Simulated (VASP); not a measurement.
# ScSi2 (P6/mmm) in VASP: further runs

The runs below take ScSi2 through single point, with PBEsol.

Program: VASP 6.6.1. These are calculated values, not measurements. Logs are shortened: lines on timing, memory, paths and dates and some standing lists are left out, and cuts for length are marked.

### 1 The cell of the first run

Symmetry: P6/mmm, No. 191, hexagonal system. The conventional cell has a = 3.984 Å, b = 3.984 Å, c = 3.585 Å, α = 90.00°, β = 90.00°, γ = 120.00°. Within 3.8 Å of Sc (site symmetry 6/mmm) lie 12 Si at 2.92 Å and 2 Sc at 3.58 Å. Si (site symmetry -6m2) has 3 Si at 2.30 Å and 6 Sc at 2.92 Å within 3.0 Å.

### 2 Single point, PBEsol

File INCAR:

```
PREC = Accurate ; ENCUT = 520
EDIFF = 1E-6 ; ISMEAR = -1
SIGMA = 0.05 ; LREAL = False
LASPH = True ; NELM = 80
ALGO = Normal ; ISIF = 2
LWAVE = False ; LCHARG = False
GGA = PS ; NBANDS = 16
```

File KPOINTS:

```
regular mesh
0
Gamma
  6 6 6
```

File POSCAR:

```
ScSi2
1.0
    3.9844128151      0.0000000000      0.0000000000
   -1.9922064075      3.4506027170      0.0000000000
    0.0000000000      0.0000000000      3.5848960133
Sc Si
1 2
Direct
    0.0000000000      0.0000000000      0.0000000000
    0.3333333333      0.6666666667      0.5000000000
    0.6666666667      0.3333333333      0.5000000000
```

Potentials or basis: VASP PAW PBE potentials, release 64 (Sc_sv, Si).

Started as:

```console
> cat potpaw_PBE.64/Sc_sv/POTCAR potpaw_PBE.64/Si/POTCAR > POTCAR
> mpirun -np 1 vasp_std > vasp.out
```

OUTCAR:

```text
PREC = Accurate
   ENCUT = 520
   EDIFF = 1E-6
   ISMEAR = -1
   LREAL = False
   LASPH = True
   NELM = 80
   ISIF = 2
   GGA = PS

 ion  position               nearest neighbor table
   1  0.000  0.000  0.000-   2 2.92   3 2.92   2 2.92   3 2.92   2 2.92   2 2.92   3 2.92   3 2.92
                             3 2.92   3 2.92   2 2.92   2 2.92
   2  0.333  0.667  0.500-   3 2.30   3 2.30   3 2.30   1 2.92   1 2.92   1 2.92   1 2.92   1 2.92
                             1 2.92
   3  0.667  0.333  0.500-   2 2.30   2 2.30   2 2.30   1 2.92   1 2.92   1 2.92   1 2.92   1 2.92
                             1 2.92

  LATTYP: Found a hexagonal cell.
 ALAT       =     3.9844128151
 C/A-ratio  =     0.8997300681

  Lattice vectors:

 A1 = (   3.9844128151,   0.0000000000,   0.0000000000)
 A2 = (  -1.9922064075,   3.4506027170,   0.0000000000)
 A3 = (   0.0000000000,   0.0000000000,   3.5848960133)

Analysis of symmetry for initial positions (statically):
=====================================================================
 Subroutine PRICEL returns:
 Original cell was already a primitive cell.

 Routine SETGRP: Setting up the symmetry group for a
 hexagonal supercell.

 Subroutine GETGRP returns: Found 24 space group operations
 (whereof 24 operations were pure point group operations)
 out of a pool of 24 trial point group operations.

The static configuration has the point symmetry D_6h.

Analysis of symmetry for dynamics (positions and initial velocities):
=====================================================================
 Subroutine PRICEL returns:
 Original cell was already a primitive cell.

 Routine SETGRP: Setting up the symmetry group for a
 hexagonal supercell.

 Subroutine GETGRP returns: Found 24 space group operations
 (whereof 24 operations were pure point group operations)
 out of a pool of 24 trial point group operations.

The dynamic configuration has the point symmetry D_6h.

 Subroutine INISYM returns: Found 24 space group operations
 (whereof 24 operations are pure point group operations),
 and found     1 'primitive' translations

----------------------------------------------------------------------------------------

                                     Primitive cell

  volume of cell :      49.2874

  direct lattice vectors                    reciprocal lattice vectors
     3.984412815  0.000000000  0.000000000     0.250978010  0.144902222  0.000000000
    -1.992206408  3.450602717  0.000000000     0.000000000  0.289804443  0.000000000
     0.000000000  0.000000000  3.584896013     0.000000000  0.000000000  0.278948119

  length of vectors
     3.984412815  3.984412815  3.584896013     0.289804443  0.289804443  0.278948119

  position of ions in fractional coordinates (direct lattice)
     0.000000000  0.000000000  0.000000000
     0.333333333  0.666666667  0.500000000
     0.666666667  0.333333333  0.500000000

  ion indices of the primitive-cell ions
   primitive index   ion index
                 1           1
                 2           2
                 3           3

----------------------------------------------------------------------------------------

 KPOINTS: regular mesh

Automatic generation of k-mesh.
 Grid dimensions read from file:
 generate k-points for:    6    6    6

 Generating k-lattice:

  Cartesian coordinates                     Fractional coordinates (reciprocal lattice)
     0.041829668  0.024150370  0.000000000     0.166666667  0.000000000  0.000000000
     0.000000000  0.048300741  0.000000000     0.000000000  0.166666667  0.000000000
     0.000000000  0.000000000  0.046491353     0.000000000  0.000000000  0.166666667

  Length of vectors
     0.048300741  0.048300741  0.046491353

  Shift w.r.t. Gamma in fractional coordinates (k-lattice)
     0.000000000  0.000000000  0.000000000

 Subroutine IBZKPT returns following result:
 ===========================================

 Found     28 irreducible k-points:

 Following reciprocal coordinates:
            Coordinates               Weight
  0.000000  0.000000  0.000000      1.000000
  0.166667  0.000000  0.000000      6.000000
  0.333333  0.000000  0.000000      6.000000
  0.500000  0.000000  0.000000      3.000000
  0.166667  0.166667  0.000000      6.000000
  0.333333  0.166667  0.000000     12.000000
[... 16 lines left out ...]
  0.166667  0.000000  0.500000      6.000000
  0.333333  0.000000  0.500000      6.000000
 [... further k-points ...]
   k-points           NKPTS =     28   k-points in BZ     NKDIM =     28   number of bands    NBANDS=     16
   number of dos      NEDOS =    301   number of ions     NIONS =      3
   total plane-waves  NPLWV =  25200
   dimension x,y,z NGX =    30 NGY =   30 NGZ =   28
   dimension x,y,z NGXF=    60 NGYF=   60 NGZF=   56
   ions per type =               1   2
   NGX,Y,Z   is equivalent  to a cutoff of  12.52, 12.52, 12.98 a.u.
   NGXF,Y,Z  is equivalent  to a cutoff of  25.03, 25.03, 25.97 a.u.
 SYSTEM =  unknown system
   PREC   = accura    normal or accurate (medium, high low for compatibility)
   ISTART =      0    job   : 0-new  1-cont  2-samecut
   ICHARG =      2    charge: 1-file 2-atom 10-const
   ISPIN  =      1    spin polarized calculation?
   LNONCOLLINEAR =      F non collinear calculations
   LSORBIT =      F    spin-orbit coupling
   LASPH  =      T    aspherical Exc in radial PAW
   ENCUT  =  520.0 eV  38.22 Ry    6.18 a.u.   7.41  7.41  6.67*2*pi/ulx,y,z
   NELM   =     80;   NELMIN=  2; NELMDL= -5     # of ELM steps
   EDIFF  = 0.1E-05   stopping-criterion for ELM
   LREAL  =      F    real-space projection
   EDIFFG = 0.1E-04   stopping-criterion for IOM
   NSW    =      0    number of steps for IOM
   IBRION =     -1    ionic relax: 0-MD 1-quasi-New 2-CG
   NFREE  =      0    steps in history (QN), initial steepest desc. (CG)
   ISIF   =      2    stress and relaxation
   ISYM   =      2    0-nonsym 1-usesym 2-fastsym
   POTIM  = 0.5000    time-step for ionic-motion
   TEBEG  =    0.0;   TEEND  =   0.0 temperature during run
   PSTRESS=    0.0 pullay stress
   NELECT =      19.0000    total number of electrons
   NUPDOWN=      -1.0000    fix difference up-down
   EMIN   =  10.00;   EMAX   =-10.00  energy-range for DOS
   EFERMI =   0.00;   METHOD = LEGACY
   ISMEAR =    -1;   SIGMA  =   0.05  broadening in eV -4-tet -1-fermi 0-gaus
   EFERMI_NEDOS =   21; number of points for ismear=-14 and -15
   IALGO  =     38    algorithm
   IMIX   =      4    mixing-type and parameters
     AMIX     =   0.40;   BMIX     =  1.00
     AMIX_MAG =   1.60;   BMIX_MAG =  1.00
  volume/ion in A,a.u.               =      16.43       110.87
  Fermi-wavevector in a.u.,A,eV,Ry     =   1.191464  2.251540 19.314631  1.419585
  Thomas-Fermi vector in A             =   2.327525
   LORBIT       =      0    0 simple, 1 ext, 2 COOP (PROOUT), +10 PAW based schemes
   GGA     = PS    functional components
   LHFCALC =     F    Hartree Fock is set to
   AEXX    =    0.0000 exact exchange contribution
   IVDW    =     0    specifies the selected vdW correction
   LEPSILON=     F    determine dielectric tensor
   LRPA    =     F    only Hartree local field effects (RPA)
 non-spin polarized calculation
  energy-cutoff  :      520.00
  volume of cell :       49.29
 maximum number of plane-waves:      1358
 NGX is ok and might be reduce to    30
   NGX = 15   NGY = 15   NGZ = 13

 number of electron      18.9999997 magnetization

 Free energy of the ion-electron system (eV)
  ---------------------------------------------------
  ext. energy  EPLUGINS =         0.00000000
  ---------------------------------------------------
  free energy    TOTEN  =       -19.45279920 eV

  energy without entropy =      -19.43006260  energy(sigma->0) =      -19.44143090

 E-fermi :   8.2101     XC(G=0): -10.9866

 val. band max:        8.2043120165   @ k =   0.1667   0.0000   0.1667
 cond. band min:       8.2386305164   @ k =   0.3333   0.1667   0.1667
 fundamental gap:      0.0343184998
 Fermi energy:         8.2100786753

 k-point     1 :       0.0000    0.0000    0.0000
  band No.  band energies     occupation
      1     -41.3202      2.00000
      2     -20.0821      2.00000
      3     -20.0821      2.00000
      4     -20.0190      2.00000
      5      -4.6687      2.00000
      6       4.3787      2.00000
[... 8 lines left out ...]
     15      11.2101      0.00000
     16      11.2101      0.00000

 k-point     2 :       0.1667    0.0000    0.0000
  band No.  band energies     occupation
      1     -41.3193      2.00000
      2     -20.0968      2.00000
      3     -20.0854      2.00000
      4     -20.0172      2.00000
      5      -4.3297      2.00000
      6       2.6924      2.00000
[... 8 lines left out ...]
     15      11.3143      0.00000
     16      11.8261      0.00000

 k-point     3 :       0.3333    0.0000    0.0000
  band No.  band energies     occupation
      1     -41.3175      2.00000
      2     -20.1262      2.00000
      3     -20.0922      2.00000
      4     -20.0135      2.00000
      5      -3.3627      2.00000
      6       0.4250      2.00000
[... 8 lines left out ...]
     15      12.5111      0.00000
     16      12.7435      0.00000

 k-point     4 :       0.5000    0.0000    0.0000
  band No.  band energies     occupation
      1     -41.3167      2.00000
      2     -20.1408      2.00000
      3     -20.0955      2.00000
      4     -20.0117      2.00000
      5      -2.2681      2.00000
      6      -1.1201      2.00000
[... 8 lines left out ...]
     15      11.6493      0.00000
     16      13.3859      0.00000

 k-point     5 :       0.1667    0.1667    0.0000
  band No.  band energies     occupation
      1     -41.3180      2.00000
      2     -20.1161      2.00000
      3     -20.0933      2.00000
      4     -20.0145      2.00000
      5      -3.6751      2.00000
      6       1.2047      2.00000
[... 8 lines left out ...]
     15      11.4587      0.00000
     16      12.7419      0.00000

 k-point     6 :       0.3333    0.1667    0.0000
  band No.  band energies     occupation
      1     -41.3167      2.00000
      2     -20.1331      2.00000
      3     -20.1032      2.00000
      4     -20.0117      2.00000
      5      -2.4953      2.00000
      6      -0.5269      2.00000
[... 8 lines left out ...]
     15      12.5575      0.00000
     16      13.0246      0.00000

 k-point     7 :       0.3333    0.3333    0.0000
  band No.  band energies     occupation
      1     -41.3162      2.00000
      2     -20.1227      2.00000
      3     -20.1227      2.00000
      4     -20.0109      2.00000
      5      -1.3912      2.00000
      6      -1.3912      2.00000
[... 8 lines left out ...]
     15      12.9805      0.00000
     16      13.5611      0.00000

 k-point     8 :       0.0000    0.0000    0.1667
  band No.  band energies     occupation
      1     -41.3184      2.00000
      2     -20.0791      2.00000
      3     -20.0791      2.00000
      4     -20.0481      2.00000
      5      -4.4192      2.00000
      6       4.3440      2.00000
[... 8 lines left out ...]
     15      11.1829      0.00000
     16      11.1829      0.00000

 k-point     9 :       0.1667    0.0000    0.1667
  band No.  band energies     occupation
      1     -41.3175      2.00000
      2     -20.0935      2.00000
      3     -20.0824      2.00000
      4     -20.0456      2.00000
      5      -4.0956      2.00000
      6       2.8804      2.00000
[... 8 lines left out ...]
     15      10.6645      0.00000
     16      11.4719      0.00000
[... 172 lines left out ...]
 k-point    19 :       0.1667    0.1667    0.3333
  band No.  band energies     occupation
      1     -41.3126      2.00000
      2     -20.1045      2.00000
      3     -20.0964      2.00000
      4     -20.0836      2.00000
      5      -2.9870      2.00000
      6       1.7655      2.00000
[... 8 lines left out ...]
     15      11.7273      0.00000
     16      12.1534      0.00000

 k-point    20 :       0.3333    0.1667    0.3333
  band No.  band energies     occupation
      1     -41.3114      2.00000
      2     -20.1194      2.00000
      3     -20.0928      2.00000
      4     -20.0915      2.00000
      5      -2.0232      2.00000
      6       0.0540      2.00000
[... 8 lines left out ...]
     15      11.8898      0.00000
     16      12.3042      0.00000

 k-point    21 :       0.3333    0.3333    0.3333
  band No.  band energies     occupation
      1     -41.3110      2.00000
      2     -20.1101      2.00000
      3     -20.1101      2.00000
      4     -20.0899      2.00000
      5      -0.9988      2.00000
      6      -0.9988      2.00000
[... 8 lines left out ...]
     15      10.6268      0.00000
     16      13.0140      0.00000

 k-point    22 :       0.0000    0.0000    0.5000
  band No.  band energies     occupation
      1     -41.3129      2.00000
      2     -20.1344      2.00000
      3     -20.0702      2.00000
      4     -20.0702      2.00000
      5      -3.4045      2.00000
      6       1.3985      2.00000
[... 8 lines left out ...]
     15      10.9576      0.00000
     16      14.5882      0.00000

 k-point    23 :       0.1667    0.0000    0.5000
  band No.  band energies     occupation
      1     -41.3121      2.00000
      2     -20.1303      2.00000
      3     -20.0831      2.00000
      4     -20.0733      2.00000
      5      -3.1621      2.00000
      6       1.7612      2.00000
[... 8 lines left out ...]
     15      11.9154      0.00000
     16      13.0477      0.00000

 k-point    24 :       0.3333    0.0000    0.5000
  band No.  band energies     occupation
      1     -41.3104      2.00000
      2     -20.1220      2.00000
      3     -20.1086      2.00000
      4     -20.0795      2.00000
      5      -2.4712      2.00000
      6       1.3808      2.00000
[... 8 lines left out ...]
     15      11.7904      0.00000
     16      12.6617      0.00000

 [... further k-points ...]
[... 5 lines left out ...]
  --------------------------------------------------------------------------------------
  -------------------------------------------------------------------------------------
  Total        0.3400310      0.3400310     -0.2978641      0.0000000      0.0000000     -0.0000000
  in kB       11.0533323     11.0533323     -9.6826196      0.0000000      0.0000000     -0.0000000
  external PRESSURE =       4.1413483 kB  Pullay stress =       0.0000000 kB

 VOLUME and BASIS-vectors are now :
 -----------------------------------------------------------------------------
  energy-cutoff  :      520.00
  volume of cell :       49.29
      direct lattice vectors                 reciprocal lattice vectors
     3.984412815  0.000000000  0.000000000     0.250978010  0.144902222  0.000000000
    -1.992206408  3.450602717  0.000000000     0.000000000  0.289804443  0.000000000
     0.000000000  0.000000000  3.584896013     0.000000000  0.000000000  0.278948119

 POSITION                                       TOTAL-FORCE (eV/Angst)
 -----------------------------------------------------------------------------------
      0.00000      0.00000      0.00000         0.000000      0.000000      0.000000
     -0.00000      2.30040      1.79245         0.000000     -0.000000      0.000000
      1.99221      1.15020      1.79245        -0.000000      0.000000     -0.000000
 -----------------------------------------------------------------------------------
    total drift:                                0.000000     -0.000000      0.000000

  FREE ENERGIE OF THE ION-ELECTRON SYSTEM (eV)
  ---------------------------------------------------
  free  energy   TOTEN  =       -19.4527992005 eV

  energy  without entropy=      -19.4300626001  energy(sigma->0) =      -19.44143090
```

It took 11 s on 1 thread of Intel Xeon 6975P-C (Granite Rapids), shared host; peak memory 0.17 GiB.

Results:

```
Free energy            : -19.4528 eV
Pressure               : 0.4 GPa
Band gap on the k mesh : zero (an odd number of electrons rules out a gap without spin polarisation)
```

Stress tensor (GPa, compression positive):
```
 1.11  0.00  0.00
 0.00  1.11  0.00
 0.00  0.00 -0.97
```

Caveat: the PAW data sets were made with another functional, which shifts forces and pressure a little.

### 3 Single point, PBEsol

This run uses another cell than the first one, of 16.59 Å³/atom.

File INCAR:

```
SYSTEM = ScSi2
  PREC = Accurate
  ENCUT = 520
  EDIFF = 1E-6
  ISMEAR = -1
  SIGMA = 0.05
  LREAL = .False.
  LASPH = .True.
  NELM = 80
  ALGO = Normal
  ISIF = 2
  LWAVE = .False.
  LCHARG = .False.
  GGA = PS
  NBANDS = 16
```

File KPOINTS:

```
regular mesh
0
Gamma
  6 6 6
  0 0 0
```

File POSCAR:

```
ScSi2
1.0
    3.9976501642      0.0000000000      0.0000000000
   -1.9988250821      3.4620665976      0.0000000000
    0.0000000000      0.0000000000      3.5968060543
Sc Si
1 2
Direct
    0.0000000000      0.0000000000      0.0000000000
    0.3333333333      0.6666666667      0.5000000000
    0.6666666667      0.3333333333      0.5000000000
```

Potentials or basis: VASP PAW PBE potentials, release 64 (Sc_sv, Si).

Started as:

```console
> cat potpaw_PBE.64/Sc_sv/POTCAR potpaw_PBE.64/Si/POTCAR > POTCAR
> mpirun -np 1 vasp_std > vasp.out
```

Wall time 11 s (1 thread of Intel Xeon 6975P-C (Granite Rapids), shared host); peak memory 0.17 GiB.

Results (log left out):

| Property | Result |
| --- | --- |
| Free energy | -19.4526 eV |
| Pressure | -0.6 GPa |
| Band gap on the k mesh | zero (an odd number of electrons rules out a gap without spin polarisation) |

Stress tensor (GPa, compression positive):
```
-0.09  0.00  0.00
 0.00 -0.09  0.00
 0.00  0.00 -1.71
```

Levels at points of the mesh, in eV from the Fermi level:
| k point | band 5 | band 6 | band 7 | band 8 | band 9 | band 10 | band 11 | band 12 | band 13 | band 14 |
| --- | --- | --- | --- | --- | --- | --- | --- | --- | --- | --- |
| (0.00, 0.00, 0.00) | -12.82 | -3.80 | -3.80 | -1.74 | -1.36 | -1.20 | 0.53 | 0.53 | 1.63 | 1.63 |
| (0.50, 0.00, 0.00) | -10.44 | -9.29 | -4.46 | -2.93 | -1.78 | 1.11 | 1.58 | 1.65 | 1.86 | 2.80 |
| (0.00, 0.00, 0.50) | -11.57 | -6.76 | -2.55 | -2.55 | -1.52 | -1.52 | 0.07 | 0.07 | 0.50 | 2.46 |
| (0.50, 0.00, 0.50) | -9.99 | -8.01 | -4.69 | -4.26 | -3.75 | -0.53 | 2.04 | 2.26 | 2.94 | 2.95 |

Caveat: the PAW data sets were made with another functional, which shifts forces and pressure a little.
